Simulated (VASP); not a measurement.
Given:

```
RbF
1.0
    0.00000     2.80566     2.80566
    2.80566     0.00000     2.80566
    2.80566     2.80566     0.00000
Rb F
1 1
Direct
  0.00000   0.00000   0.00000
  0.50000   0.50000   0.50000
```

The numbers are results of PBEsol GGA, VASP's PBE PAW potentials (set 64) (plane waves; VASP), not measurements. Settings: 520 eV cut-off, 8×8×8 Γ-centred mesh, Gaussian smearing of 0.010 eV, potentials Rb_sv F.

Question: Give the electronic dielectric tensor ε∞ (DFPT, local fields included).

Answer: 
```
2.14  0.00  0.00
0.00  2.14  0.00
0.00  0.00  2.14
```

Question: Give the Born effective charges.

Answer: 
| atom | Z*xx | Z*yy | Z*zz | mean |
|---|---|---|---|---|
| Rb1 | 1.21 | 1.21 | 1.21 | 1.21 |
| F2 | -1.21 | -1.21 | -1.21 | -1.21 |

Question: And the static tensor with the ions free?

Answer: 
```
6.75  0.00  0.00
0.00  6.75  0.00
0.00  0.00  6.75
```

Question: Which frequencies do the optical Γ-point modes have (no LO-TO splitting)?

Answer: 152 (×3) cm⁻¹.

The compound is RbF in the rock salt structure. It was relaxed first.
